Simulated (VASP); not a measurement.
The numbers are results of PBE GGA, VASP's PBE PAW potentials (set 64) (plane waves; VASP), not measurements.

VASP ran on this input.

### POSCAR
```
W54O
1.0
  9.5173488694   0.0000000000   0.0000000000
  0.0000000000   9.5173488694   0.0000000000
  0.0000000000   0.0000000000   9.5173488694
W O
54 1
Direct
  0.0003220000   0.0013170000  -0.0013230000
  0.3334020000   0.0024870000   0.0025080000
  0.6642970000  -0.0018530000  -0.0028390000
 -0.0003750000   0.3303580000  -0.0002730000
  0.0009440000  -0.0014020000   0.3344490000
  0.1672420000   0.1636540000   0.1670390000
  0.3318100000   0.3327960000  -0.0013700000
  0.3345560000  -0.0003770000   0.3311620000
  0.5002830000   0.1684410000   0.1654410000
  0.6649070000   0.3326240000   0.0027620000
  0.6696790000   0.0010910000   0.3358830000
  0.8355220000   0.1658940000   0.1640860000
  0.0009710000   0.6670330000  -0.0008760000
 -0.0017400000   0.3327420000   0.3331370000
  0.1652060000   0.4986820000   0.1663990000
  0.3356150000   0.6672130000  -0.0013700000
 -0.0014050000  -0.0002870000   0.6648020000
  0.1647770000   0.1667550000   0.4973880000
  0.3332290000   0.3324610000   0.3346480000
  0.5015620000   0.5012090000   0.1678640000
  0.6658670000   0.6677310000  -0.0010140000
  0.3337940000  -0.0011020000   0.6663190000
  0.4972250000   0.1650380000   0.5029850000
  0.6649620000   0.3345450000   0.3342860000
  0.8347510000   0.4998420000   0.1672780000
  0.6639260000  -0.0027050000   0.6647610000
  0.8311300000   0.1641360000   0.4976540000
  0.0003370000   0.6646910000   0.3361950000
  0.1678160000   0.8335930000   0.1679780000
 -0.0014940000   0.3360340000   0.6688130000
  0.1680990000   0.4998750000   0.5021650000
  0.3348820000   0.6676810000   0.3359530000
  0.5008460000   0.8324850000   0.1670010000
  0.1647450000   0.1647180000   0.8347620000
  0.3351370000   0.3363210000   0.6688880000
  0.5002760000   0.4974040000   0.4999300000
  0.6693750000   0.6684870000   0.3332390000
  0.8330500000   0.8315480000   0.1646240000
  0.4973010000   0.1691500000   0.8342210000
  0.6644090000   0.3327900000   0.6638130000
  0.8314940000   0.5014600000   0.5009560000
  0.8332000000   0.1652410000   0.8342970000
  0.0028890000   0.6662590000   0.6639460000
  0.1638670000   0.8306930000   0.5029100000
  0.1669250000   0.5021360000   0.8312450000
  0.3318170000   0.6678820000   0.6691700000
  0.4989920000   0.8305780000   0.5023050000
  0.4986760000   0.5015260000   0.8311690000
  0.6679010000   0.6688280000   0.6681040000
  0.8324420000   0.8347680000   0.4977180000
  0.8321550000   0.4994910000   0.8357210000
  0.1644750000   0.8357390000   0.8352260000
  0.5029850000   0.8324960000   0.8314660000
  0.8316910000   0.8354080000   0.8362780000
  0.3345920000   0.4998890000   0.4153190000
```

File KPOINTS:
```
Automatic mesh
0
Monkhorst-Pack
2 2 2
0 0 0
```

### INCAR
```
# general
SYSTEM   =  W54O
PREC     =  Normal
ENCUT    =  400
LREAL    =  Auto
LASPH    =  .True.
ISYM     =  0

# electronic loop
EDIFF    =  1E-5
NELM     =  100
NELMIN   =  4
ALGO     =  Fast
LMAXMIX  =  6

# smearing
ISMEAR   =  1
SIGMA    =  0.1

# functional
GGA      =  PE

# ions
IBRION   =  2
NSW      =  60
ISIF     =  2
EDIFFG   =  -0.03

# output
LWAVE    =  .False.
LCHARG   =  .False.
```

POTCAR, in this order: W O (PBE.64 set). Program: vasp_std.

The run wrote:

File OSZICAR:
```
...
RMM:  12    -0.706965234284E+03    0.17950E-04   -0.65550E-05  1352   0.119E-02    0.837E-02
RMM:  13    -0.706965221098E+03    0.13186E-04   -0.99510E-05  1712   0.128E-02    0.158E-02
RMM:  14    -0.706965221487E+03   -0.38891E-06   -0.17626E-05   900   0.714E-03
   8 F= -.70696522E+03 E0= -.70697806E+03  d E =-.170604E-01
       N       E                     dE             d eps       ncg     rms          rms(c)
DAV:   1    -0.706968627986E+03   -0.34069E-02   -0.12459E+00  1632   0.217E+00    0.382E-01
RMM:   2    -0.706970706055E+03   -0.20781E-02   -0.25762E-02  1677   0.328E-01    0.489E-01
RMM:   3    -0.706971314719E+03   -0.60866E-03   -0.65357E-03  2167   0.120E-01    0.418E-01
RMM:   4    -0.706971284250E+03    0.30469E-04   -0.20954E-03  1769   0.710E-02    0.343E-01
RMM:   5    -0.706971219954E+03    0.64296E-04   -0.77782E-04  1881   0.512E-02    0.265E-01
RMM:   6    -0.706971238033E+03   -0.18078E-04   -0.26756E-04  2100   0.228E-02    0.206E-01
RMM:   7    -0.706971189314E+03    0.48719E-04   -0.56746E-05  1296   0.120E-02    0.167E-01
RMM:   8    -0.706971167255E+03    0.22059E-04   -0.32132E-05  1034   0.864E-03    0.134E-01
RMM:   9    -0.706971146008E+03    0.21247E-04   -0.33595E-05  1019   0.861E-03    0.100E-01
RMM:  10    -0.706971136078E+03    0.99294E-05   -0.21066E-05   928   0.696E-03
   9 F= -.70697114E+03 E0= -.70698412E+03  d E =-.229750E-01
       N       E                     dE             d eps       ncg     rms          rms(c)
DAV:   1    -0.706977780468E+03   -0.66345E-02   -0.24386E+00  1584   0.303E+00    0.398E-01
RMM:   2    -0.706979538788E+03   -0.17583E-02   -0.29763E-02  1671   0.399E-01    0.416E-01
RMM:   3    -0.706980521839E+03   -0.98305E-03   -0.12884E-02  2142   0.152E-01    0.293E-01
RMM:   4    -0.706980310988E+03    0.21085E-03   -0.25813E-03  1722   0.876E-02    0.949E-02
RMM:   5    -0.706980320350E+03   -0.93619E-05   -0.97390E-04  2097   0.506E-02    0.448E-02
RMM:   6    -0.706980334689E+03   -0.14339E-04   -0.26579E-04  2029   0.195E-02    0.271E-02
RMM:   7    -0.706980333974E+03    0.71558E-06   -0.45418E-05  1162   0.950E-03
  10 F= -.70698033E+03 E0= -.70699325E+03  d E =-.919790E-02
       N       E                     dE             d eps       ncg     rms          rms(c)
DAV:   1    -0.706980343016E+03   -0.83265E-05   -0.13185E-03  1840   0.691E-02    0.113E-02
RMM:   2    -0.706980345720E+03   -0.27043E-05   -0.34612E-05  1027   0.115E-02    0.127E-02
RMM:   3    -0.706980346663E+03   -0.94344E-06   -0.11087E-05   931   0.543E-03    0.735E-03
RMM:   4    -0.706980346987E+03   -0.32357E-06   -0.48266E-06   863   0.354E-03
  11 F= -.70698035E+03 E0= -.70699326E+03  d E =-.921091E-02
       N       E                     dE             d eps       ncg     rms          rms(c)
DAV:   1    -0.706982117724E+03   -0.17711E-02   -0.31992E-01  1632   0.108E+00    0.935E-02
RMM:   2    -0.706982258194E+03   -0.14047E-03   -0.29533E-03  1653   0.131E-01    0.105E-01
RMM:   3    -0.706982362230E+03   -0.10404E-03   -0.14390E-03  2147   0.501E-02    0.737E-02
RMM:   4    -0.706982330232E+03    0.31998E-04   -0.31236E-04  1692   0.301E-02    0.280E-02
RMM:   5    -0.706982329185E+03    0.10476E-05   -0.10574E-04  1656   0.180E-02    0.135E-02
RMM:   6    -0.706982329055E+03    0.12966E-06   -0.22609E-05   959   0.769E-03
  12 F= -.70698233E+03 E0= -.70699528E+03  d E =-.198207E-02
       N       E                     dE             d eps       ncg     rms          rms(c)
DAV:   1    -0.706982718370E+03   -0.38919E-03   -0.11721E-01  1632   0.652E-01    0.568E-02
RMM:   2    -0.706982779615E+03   -0.61245E-04   -0.11779E-03  1676   0.805E-02    0.647E-02
RMM:   3    -0.706982823845E+03   -0.44230E-04   -0.58429E-04  2165   0.310E-02    0.455E-02
RMM:   4    -0.706982814591E+03    0.92537E-05   -0.12318E-04  1687   0.185E-02    0.184E-02
RMM:   5    -0.706982812164E+03    0.24272E-05   -0.32407E-05  1040   0.117E-02
  13 F= -.70698281E+03 E0= -.70699579E+03  d E =-.246518E-02
       N       E                     dE             d eps       ncg     rms          rms(c)
DAV:   1    -0.706982835746E+03   -0.21155E-04   -0.14028E-02  1776   0.225E-01    0.202E-02
RMM:   2    -0.706982845592E+03   -0.98462E-05   -0.18497E-04  1717   0.291E-02    0.237E-02
RMM:   3    -0.706982850899E+03   -0.53067E-05   -0.70766E-05  1385   0.116E-02    0.143E-02
RMM:   4    -0.706982850473E+03    0.42582E-06   -0.15440E-05   900   0.693E-03
  14 F= -.70698285E+03 E0= -.70699583E+03  d E =-.250349E-02
       N       E                     dE             d eps       ncg     rms          rms(c)
DAV:   1    -0.706983294559E+03   -0.44366E-03   -0.20379E-01  1632   0.883E-01    0.866E-02
RMM:   2    -0.706983450116E+03   -0.15556E-03   -0.24472E-03  1666   0.114E-01    0.111E-01
RMM:   3    -0.706983526344E+03   -0.76228E-04   -0.93896E-04  2174   0.425E-02    0.845E-02
RMM:   4    -0.706983504813E+03    0.21531E-04   -0.21725E-04  1722   0.243E-02    0.439E-02
RMM:   5    -0.706983498123E+03    0.66907E-05   -0.77337E-05  1536   0.165E-02
  15 F= -.70698350E+03 E0= -.70699644E+03  d E =-.647649E-03
       N       E                     dE             d eps       ncg     rms          rms(c)
DAV:   1    -0.706983507537E+03   -0.27237E-05   -0.52235E-03  1824   0.141E-01    0.252E-02
RMM:   2    -0.706983513266E+03   -0.57289E-05   -0.11721E-04  1726   0.212E-02    0.284E-02
RMM:   3    -0.706983515204E+03   -0.19379E-05   -0.28247E-05  1026   0.871E-03    0.170E-02
RMM:   4    -0.706983515555E+03   -0.35159E-06   -0.10443E-05   900   0.533E-03
  16 F= -.70698352E+03 E0= -.70699645E+03  d E =-.665082E-03
       N       E                     dE             d eps       ncg     rms          rms(c)
DAV:   1    -0.706983464411E+03    0.50793E-04   -0.15470E-01  1632   0.770E-01    0.120E-01
RMM:   2    -0.706983633482E+03   -0.16907E-03   -0.22665E-03  1681   0.103E-01    0.128E-01
RMM:   3    -0.706983694938E+03   -0.61457E-04   -0.77223E-04  2223   0.384E-02    0.979E-02
RMM:   4    -0.706983679700E+03    0.15238E-04   -0.18060E-04  1743   0.224E-02    0.313E-02
RMM:   5    -0.706983675809E+03    0.38910E-05   -0.55677E-05  1260   0.143E-02
  17 F= -.70698368E+03 E0= -.70699659E+03  d E =-.160254E-03
       N       E                     dE             d eps       ncg     rms          rms(c)
DAV:   1    -0.706983715362E+03   -0.35661E-04   -0.20112E-02  1632   0.278E-01    0.404E-02
RMM:   2    -0.706983732795E+03   -0.17433E-04   -0.25652E-04  1627   0.358E-02    0.409E-02
RMM:   3    -0.706983734683E+03   -0.18882E-05   -0.50132E-05  1170   0.126E-02    0.294E-02
RMM:   4    -0.706983731456E+03    0.32270E-05   -0.19479E-05   924   0.856E-03
  18 F= -.70698373E+03 E0= -.70699665E+03  d E =-.215901E-03
       N       E                     dE             d eps       ncg     rms          rms(c)
DAV:   1    -0.706983732815E+03    0.18686E-05   -0.31252E-04  1808   0.349E-02    0.568E-03
RMM:   2    -0.706983733017E+03   -0.20270E-06   -0.37861E-06   880   0.465E-03    0.448E-03
RMM:   3    -0.706983732969E+03    0.48349E-07   -0.30748E-07   399   0.181E-03    0.280E-03
RMM:   4    -0.706983732888E+03    0.80952E-07   -0.15531E-07   316   0.168E-03
  19 F= -.70698373E+03 E0= -.70699666E+03  d E =-.217333E-03
       N       E                     dE             d eps       ncg     rms          rms(c)
DAV:   1    -0.706983814557E+03   -0.81589E-04   -0.52438E-02  1632   0.451E-01    0.395E-02
RMM:   2    -0.706983856008E+03   -0.41451E-04   -0.63100E-04  1673   0.575E-02    0.506E-02
RMM:   3    -0.706983873437E+03   -0.17428E-04   -0.22518E-04  2006   0.212E-02    0.368E-02
RMM:   4    -0.706983867597E+03    0.58395E-05   -0.48069E-05  1219   0.116E-02
  20 F= -.70698387E+03 E0= -.70699681E+03  d E =-.134709E-03
```

**OUTCAR**
```
------------------------ aborting loop because EDIFF is reached ----------------------------------------
  FORCE on cell =-STRESS in cart. coord.  units (eV):
  Direction    XX          YY          ZZ          XY          YZ          ZX
  --------------------------------------------------------------------------------------
  Total       18.8624228     19.3347108     17.1147860      0.0112163      0.0150902      0.0178550
  in kB       35.0558167     35.9335641     31.8078333      0.0208454      0.0280451      0.0331835
  external PRESSURE =      34.2657380 kB  Pullay stress =       0.0000000 kB
  volume of cell :      862.08
      direct lattice vectors                 reciprocal lattice vectors
     9.517348869  0.000000000  0.000000000     0.105071277  0.000000000  0.000000000
     0.000000000  9.517348869  0.000000000     0.000000000  0.105071277  0.000000000
     0.000000000  0.000000000  9.517348869     0.000000000  0.000000000  0.105071277
 POSITION                                       TOTAL-FORCE (eV/Angst)
 -----------------------------------------------------------------------------------
      9.49984      9.51659      9.50722         0.002906     -0.000016      0.000737
      3.17017      9.51674      9.49987         0.002288     -0.001456     -0.003592
      6.35813      9.51686      9.50678         0.001650     -0.000565      0.001083
      9.51194      3.16793      0.00315        -0.001016      0.000899     -0.003091
      9.51286      9.51640      3.17958         0.001014      0.000115     -0.002280
      1.56719      1.55849      1.56045         0.002415     -0.002143      0.000197
      3.16974      3.17565      0.00263         0.001445      0.000760     -0.003390
      3.16999      9.51630      3.17124         0.000040     -0.000279     -0.001001
      4.77360      1.55812      1.56028        -0.001002      0.001663      0.002247
      6.34516      3.16810      0.00309         0.002371      0.000116     -0.003620
      6.34407      9.51618      3.18006         0.005028      0.002864     -0.004829
      7.92878      1.57745      1.58061        -0.001233     -0.002900     -0.000988
      9.51222      6.34750      0.00315        -0.003539      0.001025     -0.000969
      9.51195      3.16084      3.16412         0.004646      0.000012     -0.001766
      1.56119      4.75830      1.54901        -0.003524     -0.000408      0.002219
      3.17007      6.34035      0.00264         0.000167     -0.000810     -0.001352
      9.50767      9.51649      6.35356        -0.003753      0.001918      0.003691
      1.57368      1.58237      4.77014        -0.001231     -0.001193     -0.001894
      3.17073      2.98729      3.12201        -0.003092      0.002730     -0.003218
      4.77998      4.75778      1.54942         0.001577      0.001432     -0.001667
      6.34537      6.34767      0.00322         0.001317      0.001211     -0.004631
      3.16986      9.51664      6.34744         0.001627      0.000242      0.002958
      4.76740      1.58227      4.77088         0.002353      0.001055     -0.000484
      6.34615      3.16018      3.16429        -0.003798      0.005907     -0.000820
      7.92893      4.75771      1.58865        -0.002065     -0.000578     -0.003510
      6.35065      9.51653      6.35486         0.000898      0.003615     -0.000692
      7.92897      1.58343      4.75589        -0.002057     -0.000069      0.002024
      9.51243      6.35489      3.16396        -0.001381      0.000191     -0.000169
      1.56739      7.95761      1.56040         0.000567      0.002098      0.001035
      9.48914      3.15575      6.37280         0.000855     -0.000348      0.001526
      1.40729      4.75777      4.81136         0.002942      0.003502     -0.000943
      3.17128      6.52776      3.12242        -0.001181     -0.005110     -0.001194
      4.77378      7.95764      1.56065        -0.004058     -0.000553     -0.000567
      1.57932      1.58272      7.93146         0.004938     -0.000659      0.005135
      3.17075      3.14968      6.38468        -0.001855     -0.003647      0.002743
      4.93419      4.75883      4.81147         0.006573     -0.004924      0.003174
      6.34656      6.35504      3.16401        -0.003223     -0.001858      0.001393
      7.92892      7.93832      1.58022        -0.001326      0.000643      0.001446
      4.76003      1.58300      7.93175         0.000649     -0.004009      0.001623
      6.36943      3.15609      6.37308         0.003909     -0.006589      0.002961
      7.92900      4.75736      4.76313         0.000898      0.003380      0.005763
      7.92925      1.57087      7.94406        -0.002324     -0.001557     -0.002733
      9.48909      6.36000      6.37320         0.003399      0.000544     -0.005372
      1.57358      7.93343      4.77024         0.000081     -0.001881     -0.001845
      1.58798      4.75805      7.93264         0.000620     -0.002867     -0.002026
      3.17080      6.36672      6.38475        -0.001373      0.000241     -0.000529
      4.76770      7.93396      4.77102        -0.001985     -0.004552     -0.001551
      4.75224      4.75807      7.93275        -0.000630     -0.001440     -0.000694
      6.36981      6.36040      6.37334        -0.001604     -0.000093      0.000605
      7.92887      7.93129      4.75589         0.002500      0.004991      0.000700
      7.92915      4.75801      7.95190        -0.000924     -0.002951     -0.000703
      1.57970      7.93306      7.93165         0.000777      0.002319      0.003783
      4.76032      7.93331      7.93189        -0.000084     -0.000481      0.004362
      7.92939      7.94527      7.94423        -0.003171      0.001137     -0.001232
      3.17109      4.75717      3.95596        -0.009020      0.009329      0.011945
 -----------------------------------------------------------------------------------
    total drift:                               -0.099314     -0.044904      0.087211
  FREE ENERGIE OF THE ION-ELECTRON SYSTEM (eV)
  ---------------------------------------------------
  free  energy   TOTEN  =      -706.9838675970 eV

  energy  without entropy=     -707.0226819558  energy(sigma->0) =     -706.99680572

 reached required accuracy - stopping structural energy minimisation
```
(Selected blocks of OUTCAR.)

File CONTCAR:
```
W54O
   1.00000000000000
     9.5173488693999992    0.0000000000000000    0.0000000000000000
     0.0000000000000000    9.5173488693999992    0.0000000000000000
     0.0000000000000000    0.0000000000000000    9.5173488693999992
  W               O
    54     1
Direct
     0.9981607976627364    0.9999197493954316    0.9989355437026243
     0.3330941300402574    0.9999363989381920    0.9981637308096137
     0.6680568743747798    0.9999485302273428    0.9988891430209764
     0.9994314106780722    0.3328586933120048    0.0003307623645647
     0.9995284652760644    0.9999007424199206    0.3340830271681122
     0.1646663178793726    0.1637524250530537    0.1639587584593695
     0.3330486453334451    0.3336696440661288    0.0002763145690787
     0.3330747023031473    0.9998894322070907    0.3332062099230579
     0.5015686924845424    0.1637134963512382    0.1639401261710201
     0.6666940677783174    0.3328760625159564    0.0003250376552968
     0.6665798867915393    0.9998768528263650    0.3341330207762203
     0.8330872819594846    0.1657447465016672    0.1660763379677424
     0.9994614324320860    0.6669395440873936    0.0003306992815898
     0.9994330456192964    0.3321138721210790    0.3324577376514913
     0.1640364908307225    0.4999609848089995    0.1627569353089132
     0.3330828602125028    0.6661891948358998    0.0002774332452241
     0.9989825617968049    0.9999100028300408    0.6675770172782581
     0.1653480842892530    0.1662621034587274    0.5012045928470498
     0.3331526015473885    0.3138783787992298    0.3280339766316248
     0.5022382407910726    0.4999062887795406    0.1627995489732368
     0.6667165508684044    0.6669580298027211    0.0003379987028723
     0.3330614386587663    0.9999249978307176    0.6669338414278774
     0.5009169079701972    0.1662515179025160    0.5012823558386267
     0.6667985180904664    0.3320445973758195    0.3324759961080405
     0.8331032673891372    0.4998988248450133    0.1669215200839256
     0.6672707904827820    0.9999142089931697    0.6677130104114222
     0.8331071640214702    0.1663731855137563    0.4997078344701203
     0.9994832062616484    0.6677167406034350    0.3324415439621244
     0.1646877605856606    0.8361160896682498    0.1639531524535595
     0.9970363429409557    0.3315785134609172    0.6695980997280645
     0.1478652403086182    0.4999054758616959    0.5055360638334117
     0.3332099798811573    0.6858800619098850    0.3280769360579769
     0.5015876647780683    0.8361196638208925    0.1639793743884148
     0.1659410794062500    0.1662982420586786    0.8333685291698890
     0.3331544782285413    0.3309413372773253    0.6708463402247588
     0.5184419920199007    0.5000164256872840    0.5055470232139442
     0.6668408700391193    0.6677323923830191    0.3324469640515283
     0.8331018566827203    0.8340896100104225    0.1660354529029006
     0.5001422649049313    0.1663274973981262    0.8333987234156128
     0.6692445411511893    0.3316143448033854    0.6696276030957100
     0.8331103930661697    0.4998620795509635    0.5004682419937639
     0.8331363455581412    0.1650537090231755    0.8346925272704969
     0.9970310040315420    0.6682532432456207    0.6696400467280000
     0.1653379783324842    0.8335759476148157    0.5012155620325895
     0.1668508596606766    0.4999347609693162    0.8334924326159754
     0.3331599312756262    0.6689595534853312    0.6708537770832160
     0.5009484218087047    0.8336313662658440    0.5012972707387335
     0.4993235198864974    0.4999360589152566    0.8335042452430071
     0.6692837423018814    0.6682952784226599    0.6696553848145801
     0.8330962818647154    0.8333512186926003    0.4997074301975912
     0.8331260674726410    0.4999302847036471    0.8355167844815997
     0.1659812101767077    0.8335369257844665    0.8333882290859830
     0.5001729463691046    0.8335627048997014    0.8334140132689232
     0.8331514718607294    0.8348200712511428    0.8347102447021029
     0.3331903215835315    0.4998418964331476    0.4156574923976004
```

Only the atoms were relaxed: the cell was held fixed, so a pressure of about 34 kB remains.

The cell is a supercell with a defect, built from W (bcc): one O atom in a tetrahedral interstitial site. The run is not spin-polarised, so no state with unpaired spins was tried.
